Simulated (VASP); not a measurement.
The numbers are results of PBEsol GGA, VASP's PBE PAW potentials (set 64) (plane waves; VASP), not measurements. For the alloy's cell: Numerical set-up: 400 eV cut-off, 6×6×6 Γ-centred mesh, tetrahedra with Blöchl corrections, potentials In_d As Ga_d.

```csv
end member,E (eV/atom),V (Å³/atom),gap (eV)
GaAs (zinc blende),-4.5444,22.63,0.44
InAs (zinc blende),-4.2451,28.24,0.00
```

An ordered cell with a fraction 0.50 of the second end member relaxes to

```
CELL_PARAMETERS angstrom
      5.85851     0.00000     0.00000
      0.00000     5.85851     0.00000
      0.00000     0.00000     5.91250
ATOMIC_POSITIONS crystal
  In 0.00000 0.00000 0.00000
  In 0.50000 0.50000 0.00000
  As 0.25000 0.25000 0.26984
  As 0.75000 0.75000 0.26984
  As 0.75000 0.25000 0.73016
  As 0.25000 0.75000 0.73016
  Ga 0.50000 0.00000 0.50000
  Ga 0.00000 0.50000 0.50000
```

Unless said otherwise, spin-orbit coupling is left out, though it shifts the bands of the heavy elements here.

Work out the deviation from a linear volume from the cell and the table, and estimate the mixing energy and the gap.

Its energy is -4.3753 eV/atom, so the mixing energy is 20 meV/atom. The volume of 25.37 Å³/atom lies -0.3 % from the linear mean. The cell is without a gap at this level.
